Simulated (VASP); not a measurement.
Method: PBEsol GGA, VASP's PBE PAW potentials (set 64) (plane waves; VASP).

The input files of a VASP run:

INCAR:
```
SYSTEM=C
PREC=Accurate; ENCUT=520; LREAL=F
LASPH=T
EDIFF=1E-7; NELM=100; ALGO=Normal
ISMEAR=-5
GGA=PS
ISIF=2
LWAVE=F; LCHARG=T; LORBIT=11
NEDOS=601
LEFG=T
```

### POSCAR
```
C
1
    1.2307166181    -2.1316632181     0.0000000000
    1.2307166181     2.1316632181     0.0000000000
    0.0000000000     0.0000000000     7.1929605768
C
4
Direct
  0.0000000000   0.0000000000   0.2500000000
  0.0000000000   0.0000000000   0.7500000000
  0.3333330000   0.6666670000   0.2500000000
  0.6666670000   0.3333330000   0.7500000000
```

KPOINTS:
```
Automatic
0
gamma
  11 11 4
0 0 0
```

POTCAR, in this order: C (PBE.64 set). Program: vasp_std.

Output

File OUTCAR:
```
 ion  position               nearest neighbor table
   1  0.000  0.000  0.250-   3 1.42   3 1.42   3 1.42
   2  0.000  0.000  0.750-   4 1.42   4 1.42   4 1.42
   3  0.333  0.667  0.250-   1 1.42   1 1.42   1 1.42
   4  0.667  0.333  0.750-   2 1.42   2 1.42   2 1.42
  LATTYP: Found a hexagonal cell.
 ALAT       =     2.4614328082
 C/A-ratio  =     2.9222656628
 Subroutine PRICEL returns:
 Original cell was already a primitive cell.
 Subroutine GETGRP returns: Found 24 space group operations
The static configuration has the point symmetry D_3d.
 The point group associated with its full space group is D_6h.
The dynamic configuration has the point symmetry D_3d.
 Subroutine INISYM returns: Found 24 space group operations
 Subroutine IBZKPT returns following result:
 Found     48 irreducible k-points:

 Following reciprocal coordinates:
            Coordinates               Weight
  0.000000  0.000000  0.000000      1.000000
  0.090909  0.000000  0.000000      6.000000
  0.181818  0.000000  0.000000      6.000000
  0.272727 -0.000000  0.000000      6.000000
  0.363636  0.000000  0.000000      6.000000
  0.454545  0.000000  0.000000      6.000000
  0.090909  0.090909  0.000000      6.000000
  0.181818  0.090909  0.000000     12.000000
  0.272727  0.090909  0.000000     12.000000
  0.363636  0.090909  0.000000     12.000000
  0.454545  0.090909  0.000000      6.000000
  0.181818  0.181818  0.000000      6.000000
  0.272727  0.181818  0.000000     12.000000
  0.363636  0.181818  0.000000     12.000000
  0.272727  0.272727  0.000000      6.000000
  0.363636  0.272727  0.000000      6.000000
  0.000000  0.000000  0.250000      2.000000
  0.090909  0.000000  0.250000     12.000000
  0.181818  0.000000  0.250000     12.000000
  0.272727 -0.000000  0.250000     12.000000
  0.363636  0.000000  0.250000     12.000000
  0.454545  0.000000  0.250000     12.000000
  0.090909  0.090909  0.250000     12.000000
  0.181818  0.090909  0.250000     24.000000
  0.272727  0.090909  0.250000     24.000000
  0.363636  0.090909  0.250000     24.000000
  0.454545  0.090909  0.250000     12.000000
  0.181818  0.181818  0.250000     12.000000
  0.272727  0.181818  0.250000     24.000000
  0.363636  0.181818  0.250000     24.000000
  0.272727  0.272727  0.250000     12.000000
  0.363636  0.272727  0.250000     12.000000
  0.000000  0.000000  0.500000      1.000000
  0.090909  0.000000  0.500000      6.000000
  0.181818  0.000000  0.500000      6.000000
  0.272727 -0.000000  0.500000      6.000000
  0.363636  0.000000  0.500000      6.000000
  0.454545  0.000000  0.500000      6.000000
  0.090909  0.090909  0.500000      6.000000
  0.181818  0.090909  0.500000     12.000000
   k-points           NKPTS =     48   k-points in BZ     NKDIM =     48   number of bands    NBANDS=     12
   number of dos      NEDOS =    601   number of ions     NIONS =      4
   total plane-waves  NPLWV =  17496
   dimension x,y,z NGX =    18 NGY =   18 NGZ =   54
   dimension x,y,z NGXF=    36 NGYF=   36 NGZF=  108
   ions per type =               4
   PREC   = accura    normal or accurate (medium, high low for compatibility)
   ISTART =      0    job   : 0-new  1-cont  2-samecut
   ICHARG =      2    charge: 1-file 2-atom 10-const
   ISPIN  =      1    spin polarized calculation?
   LNONCOLLINEAR =      F non collinear calculations
   LSORBIT =      F    spin-orbit coupling
   INIWAV =      1    electr: 0-lowe 1-rand  2-diag
   ENCUT  =  520.0 eV  38.22 Ry    6.18 a.u.   4.58  4.58 13.37*2*pi/ulx,y,z
   NELM   =    100;   NELMIN=  2; NELMDL= -5     # of ELM steps
...
```

OSZICAR:
```
       N       E                     dE             d eps       ncg     rms          rms(c)
DAV:   1     0.516115811804E+02    0.51612E+02   -0.82457E+03  1152   0.122E+03
DAV:   2    -0.368152543410E+02   -0.88427E+02   -0.81554E+02  1656   0.233E+02
DAV:   3    -0.409383802841E+02   -0.41231E+01   -0.40840E+01  1440   0.511E+01
DAV:   4    -0.409921087713E+02   -0.53728E-01   -0.53658E-01  1440   0.679E+00
DAV:   5    -0.409932345787E+02   -0.11258E-02   -0.11255E-02  1464   0.968E-01    0.904E+00
DAV:   6    -0.391660138305E+02    0.18272E+01   -0.17851E+00  1348   0.923E+00    0.525E+00
DAV:   7    -0.385767597227E+02    0.58925E+00   -0.20030E+00  1372   0.988E+00    0.130E+00
DAV:   8    -0.385826080824E+02   -0.58484E-02   -0.63415E-02  1292   0.179E+00    0.120E-01
DAV:   9    -0.385823966547E+02    0.21143E-03   -0.14430E-03  1460   0.311E-01    0.683E-02
DAV:  10    -0.385826457368E+02   -0.24908E-03   -0.42797E-04  1352   0.159E-01    0.432E-02
DAV:  11    -0.385826450289E+02    0.70796E-06   -0.78826E-06  1516   0.237E-02    0.305E-03
DAV:  12    -0.385826462486E+02   -0.12197E-05   -0.75676E-07  1412   0.718E-03    0.304E-03
DAV:  13    -0.385826463990E+02   -0.15042E-06   -0.41309E-07  1376   0.476E-03    0.424E-04
DAV:  14    -0.385826463740E+02    0.25058E-07   -0.64387E-09   996   0.650E-04
   1 F= -.38582646E+02 E0= -.38582646E+02  d E =0.000000E+00
```

### OUTCAR
```
------------------------ aborting loop because EDIFF is reached ----------------------------------------
  FORCE on cell =-STRESS in cart. coord.  units (eV):
  Direction    XX          YY          ZZ          XY          YZ          ZX
  --------------------------------------------------------------------------------------
  Total       -0.0602377     -0.0602377      0.0011502      0.0000000      0.0000000     -0.0000000
  in kB       -2.5571999     -2.5571988      0.0488266      0.0000000      0.0000000     -0.0000000
  external PRESSURE =      -1.6885240 kB  Pullay stress =       0.0000000 kB
  volume of cell :       37.74
      direct lattice vectors                 reciprocal lattice vectors
     1.230716618 -2.131663218  0.000000000     0.406267367 -0.234558628  0.000000000
     1.230716618  2.131663218  0.000000000     0.406267367  0.234558628  0.000000000
     0.000000000  0.000000000  7.192960577     0.000000000  0.000000000  0.139024813
 POSITION                                       TOTAL-FORCE (eV/Angst)
 -----------------------------------------------------------------------------------
      0.00000      0.00000      1.79824         0.000000     -0.000000      0.000000
      0.00000      0.00000      5.39472        -0.000000      0.000000      0.000000
      1.23072      0.71056      1.79824        -0.000000     -0.000000     -0.000000
      1.23072     -0.71056      5.39472         0.000000      0.000000     -0.000000
 -----------------------------------------------------------------------------------
    total drift:                                0.000000     -0.000000      0.000000
  FREE ENERGIE OF THE ION-ELECTRON SYSTEM (eV)
  ---------------------------------------------------
  free  energy   TOTEN  =       -38.5826463740 eV

  energy  without entropy=      -38.5826463740  energy(sigma->0) =      -38.58264637

 total charge

# of ion       s       p       d       tot
------------------------------------------
    1        0.860   1.786   0.000   2.646
    2        0.860   1.786   0.000   2.646
    3        0.859   1.788   0.000   2.647
    4        0.859   1.788   0.000   2.647
--------------------------------------------------
tot          3.438   7.147   0.000  10.586
```
(Selected blocks of OUTCAR.)

OUTCAR:
```
 val. band max:        3.4386586971   @ k =   0.3636   0.2727   0.0000

 cond. band min:       4.7444838570   @ k =   0.3636   0.2727   0.0000


 Fermi energy:         3.4640639870

 k-point     1 :       0.0000    0.0000    0.0000
  band No.  band energies     occupation
      1     -15.5592      2.00000
      2     -15.3825      2.00000
      3      -4.2999      2.00000
      4      -2.9051      2.00000
      5       1.0492      2.00000
      6       1.0493      2.00000
      7       1.0580      2.00000
      8       1.0580      2.00000
      9       7.6065      0.00000
     10      12.3636      0.00000
     11      12.3879      0.00000
     12      12.3912      0.00000

 k-point     2 :       0.0909    0.0000    0.0000
  band No.  band energies     occupation
      1     -15.3620      2.00000
      2     -15.1878      2.00000
      3      -4.0601      2.00000
      4      -2.6771      2.00000
      5       0.2757      2.00000
      6       0.2938      2.00000
      7       0.6431      2.00000
      8       0.6577      2.00000
      9       7.8520      0.00000
     10      12.4171      0.00000
     11      12.4731      0.00000
     12      13.1976      0.00000

 k-point     3 :       0.1818    0.0000    0.0000
  band No.  band energies     occupation
      1     -14.7731      2.00000
      2     -14.6059      2.00000
      3      -3.3472      2.00000
      4      -2.0017      2.00000
      5      -1.6212      2.00000
      6      -1.5841      2.00000
      7      -0.2662      2.00000
      8      -0.2452      2.00000
      9       8.5900      0.00000
     10      12.2874      0.00000
     11      12.4140      0.00000
     12      12.9659      0.00000

 k-point     4 :       0.2727   -0.0000    0.0000
  band No.  band energies     occupation
      1     -13.8008      2.00000
      2     -13.6447      2.00000
      3      -3.9802      2.00000
      4      -3.9211      2.00000
      5      -2.1854      2.00000
      6      -1.2152      2.00000
...
```

Without a dispersion term in the relaxation, distances and binding between the weakly bound layers, chains or molecules are unreliable, and so is what depends on them.

The compound is C in the graphite structure. The gap between the printed band edges is an artefact of the 11 × 11 × 4 mesh, which misses the K point (1/3, 1/3, 0), where the valence and conduction bands meet: graphite is a semimetal. It was relaxed first, which changed the volume by +7 %.
